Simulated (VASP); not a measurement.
Method: r2SCAN meta-GGA, VASP's PBE PAW potentials (set 64) (plane waves; VASP 6.6.1).

The input files of a VASP run:

File KPOINTS:
```
K-points
0
gamma
13 13 13
0 0 0
```

INCAR:
```
SYSTEM  =  Li
PREC  =  Accurate; ENCUT  =  520; LREAL  =  .FALSE.
LASPH  =  .TRUE.
EDIFF  =  1E-6; NELM  =  100; ALGO  =  Normal
LMIXTAU  =  .TRUE.
ISMEAR  =  1; SIGMA  =  0.1
METAGGA  =  R2SCAN
IBRION  =  2; NSW  =  60; ISIF  =  3
EDIFFG  =  -0.01
LWAVE  =  .FALSE.; LCHARG  =  .FALSE.
```

**POSCAR**
```
Li
1
   -1.7322306617     1.7322306617     1.7322306617
    1.7322306617    -1.7322306617     1.7322306617
    1.7322306617     1.7322306617    -1.7322306617
Li
1
Direct
  0.0000000000   0.0000000000   0.0000000000
```

POTCAR, in this order: Li_sv (PBE.64 set). Program: vasp_std.

Output of the run:

**OUTCAR**
```
 ion  position               nearest neighbor table
   1  0.000  0.000  0.000-
  LATTYP: Found a body centered cubic cell.
 ALAT       =     3.4644613234
 Subroutine PRICEL returns:
 Original cell was already a primitive cell.
 Subroutine GETGRP returns: Found 48 space group operations
The static configuration has the point symmetry O_h .
The dynamic configuration has the point symmetry O_h .
 Subroutine INISYM returns: Found 48 space group operations
 Subroutine IBZKPT returns following result:
 Found     84 irreducible k-points:

 Following reciprocal coordinates:
            Coordinates               Weight
  0.000000  0.000000  0.000000      1.000000
  0.076923  0.000000  0.000000     12.000000
  0.153846  0.000000  0.000000     12.000000
  0.230769  0.000000  0.000000     12.000000
  0.307692  0.000000  0.000000     12.000000
  0.384615  0.000000  0.000000     12.000000
  0.461538  0.000000  0.000000     12.000000
  0.076923  0.076923  0.000000     24.000000
  0.153846  0.076923  0.000000     48.000000
  0.230769  0.076923  0.000000     48.000000
...
```

### OSZICAR
```
       N       E                     dE             d eps       ncg     rms          rms(c)
DAV:   1     0.239855780859E+00    0.23986E+00   -0.70717E+02   845   0.416E+02
DAV:   2    -0.245836458011E+01   -0.26982E+01   -0.26445E+01  1155   0.669E+01
DAV:   3    -0.265653098707E+01   -0.19817E+00   -0.19815E+00  1110   0.116E+01
DAV:   4    -0.266031901378E+01   -0.37880E-02   -0.37868E-02  1090   0.166E+00
DAV:   5    -0.266034417351E+01   -0.25160E-04   -0.25160E-04  1080   0.138E-01    0.126E-01
DAV:   6    -0.225069700062E+01    0.40965E+00   -0.16442E-01  1205   0.282E+00    0.348E-01
DAV:   7    -0.223071534057E+01    0.19982E-01   -0.13404E-02  1205   0.131E+00    0.252E-01
DAV:   8    -0.238332714279E+01   -0.15261E+00   -0.36222E-02  1010   0.293E+00    0.995E-02
DAV:   9    -0.237917908643E+01    0.41481E-02   -0.11167E-02   855   0.167E+00    0.357E-02
DAV:  10    -0.238376721860E+01   -0.45881E-02   -0.10596E-02   840   0.185E+00    0.324E-02
DAV:  11    -0.238177439396E+01    0.19928E-02   -0.17436E-03   860   0.655E-01    0.972E-03
DAV:  12    -0.238209137758E+01   -0.31698E-03   -0.12093E-04   850   0.135E-01    0.889E-03
DAV:  13    -0.238186028758E+01    0.23109E-03   -0.15418E-04   910   0.174E-01    0.728E-03
DAV:  14    -0.238186262247E+01   -0.23349E-05   -0.66183E-05   865   0.121E-01    0.523E-03
DAV:  15    -0.238186690727E+01   -0.42848E-05   -0.54264E-06  1010   0.337E-02    0.502E-03
DAV:  16    -0.238185493737E+01    0.11970E-04   -0.29021E-07   950   0.793E-03    0.546E-03
DAV:  17    -0.238193185991E+01   -0.76923E-04   -0.13256E-05   920   0.334E-02    0.343E-03
DAV:  18    -0.238195912640E+01   -0.27266E-04   -0.17780E-06  1085   0.134E-02    0.274E-03
DAV:  19    -0.238201212808E+01   -0.53002E-04   -0.86773E-06   910   0.228E-02    0.124E-03
DAV:  20    -0.238200081109E+01    0.11317E-04   -0.16689E-07   845   0.529E-03    0.106E-03
DAV:  21    -0.238200551355E+01   -0.47025E-05   -0.10930E-07   515   0.378E-03    0.659E-04
DAV:  22    -0.238200389613E+01    0.16174E-05   -0.39407E-08   435   0.231E-03    0.459E-04
DAV:  23    -0.238201016952E+01   -0.62734E-05   -0.19913E-07   660   0.448E-03    0.170E-04
DAV:  24    -0.238201343748E+01   -0.32680E-05   -0.47850E-08   435   0.211E-03    0.316E-05
DAV:  25    -0.238201230099E+01    0.11365E-05   -0.11694E-08   425   0.123E-03    0.493E-05
DAV:  26    -0.238201349522E+01   -0.11942E-05   -0.77374E-09   435   0.665E-04    0.154E-05
DAV:  27    -0.238201384701E+01   -0.35179E-06   -0.27399E-09   425   0.486E-04
   1 F= -.23820138E+01 E0= -.23819801E+01  d E =-.238201E+01
       N       E                     dE             d eps       ncg     rms          rms(c)
DAV:   1    -0.238204083315E+01   -0.27338E-04   -0.20052E-04  1135   0.152E-01    0.306E-02
DAV:   2    -0.238203492088E+01    0.59123E-05   -0.28482E-05   900   0.581E-02    0.204E-02
DAV:   3    -0.238201556116E+01    0.19360E-04   -0.14794E-05   855   0.550E-02    0.454E-03
DAV:   4    -0.238201416187E+01    0.13993E-05   -0.17580E-05   840   0.625E-02    0.223E-03
DAV:   5    -0.238200136984E+01    0.12792E-04   -0.22769E-06   850   0.232E-02    0.572E-04
DAV:   6    -0.238200076286E+01    0.60698E-06   -0.94825E-08   440   0.253E-03
   2 F= -.23820008E+01 E0= -.23819671E+01  d E =0.130842E-04
       N       E                     dE             d eps       ncg     rms          rms(c)
DAV:   1    -0.238210783898E+01   -0.10647E-03   -0.18333E-03  1130   0.458E-01    0.923E-02
DAV:   2    -0.238205341173E+01    0.54427E-04   -0.23896E-04   885   0.171E-01    0.608E-02
DAV:   3    -0.238215788434E+01   -0.10447E-03   -0.12904E-04   840   0.167E-01    0.112E-02
DAV:   4    -0.238198974638E+01    0.16814E-03   -0.15457E-04   840   0.184E-01    0.651E-03
DAV:   5    -0.238193462070E+01    0.55126E-04   -0.21061E-05   840   0.714E-02    0.155E-03
DAV:   6    -0.238193229001E+01    0.23307E-05   -0.12577E-06  1045   0.767E-03    0.207E-03
DAV:   7    -0.238194346539E+01   -0.11175E-04   -0.18802E-07   720   0.506E-03    0.217E-03
DAV:   8    -0.238188836464E+01    0.55101E-04   -0.94680E-06   920   0.248E-02    0.534E-04
DAV:   9    -0.238178246228E+01    0.10590E-03   -0.18532E-05   960   0.402E-02    0.349E-03
DAV:  10    -0.238182027202E+01   -0.37810E-04   -0.20797E-06   855   0.208E-02    0.142E-03
DAV:  11    -0.238186276647E+01   -0.42494E-04   -0.36878E-06   935   0.144E-02    0.323E-04
DAV:  12    -0.238185999482E+01    0.27716E-05   -0.67765E-08   430   0.282E-03    0.109E-04
DAV:  13    -0.238186626715E+01   -0.62723E-05   -0.54375E-08   435   0.248E-03    0.527E-04
DAV:  14    -0.238186161874E+01    0.46484E-05   -0.24221E-08   420   0.191E-03    0.269E-04
DAV:  15    -0.238185653272E+01    0.50860E-05   -0.54218E-08   420   0.200E-03    0.322E-05
DAV:  16    -0.238185734576E+01   -0.81304E-06   -0.71084E-09   420   0.832E-04
   3 F= -.23818573E+01 E0= -.23818232E+01  d E =0.156501E-03
```

### OUTCAR
```
------------------------ aborting loop because EDIFF is reached ----------------------------------------
  FORCE on cell =-STRESS in cart. coord.  units (eV):
  Direction    XX          YY          ZZ          XY          YZ          ZX
  --------------------------------------------------------------------------------------
  Total       -0.0053843     -0.0053843     -0.0053843      0.0000000      0.0000000      0.0000000
  in kB       -0.4178819     -0.4178819     -0.4178819      0.0000000      0.0000000      0.0000000
  external PRESSURE =      -0.4178819 kB  Pullay stress =       0.0000000 kB
  volume of cell :       20.64
      direct lattice vectors                 reciprocal lattice vectors
    -1.728128434  1.728128434  1.728128434     0.000000000  0.289330347  0.289330347
     1.728128434 -1.728128434  1.728128434     0.289330347  0.000000000  0.289330347
     1.728128434  1.728128434 -1.728128434     0.289330347  0.289330347  0.000000000
 POSITION                                       TOTAL-FORCE (eV/Angst)
 -----------------------------------------------------------------------------------
      0.00000      0.00000      0.00000        -0.000000      0.000000      0.000000
 -----------------------------------------------------------------------------------
    total drift:                                0.000000      0.000000      0.000000
  FREE ENERGIE OF THE ION-ELECTRON SYSTEM (eV)
  ---------------------------------------------------
  free  energy   TOTEN  =        -2.3818573458 eV

  energy  without entropy=       -2.3817550360  energy(sigma->0) =       -2.38182324

 reached required accuracy - stopping structural energy minimisation
```
(Selected blocks of OUTCAR.)

### CONTCAR
```
Li
   1.00000000000000
    -1.7281284338404297    1.7281284338404297    1.7281284338404297
     1.7281284338404297   -1.7281284338404297    1.7281284338404297
     1.7281284338404297    1.7281284338404297   -1.7281284338404297
  Li
     1
Direct
     0.0000000000000000    0.0000000000000000    0.0000000000000000
```

The compound is Li in the bcc structure. This run relaxes it. Symmetry was kept, so distortions that lower it aren't found. The start is the result of an earlier pass. The energy rises slightly over the steps although the stress shrinks: the two don't quite agree numerically, so so small an energy change doesn't tell which volume is the more stable. A small stress is left at the end.
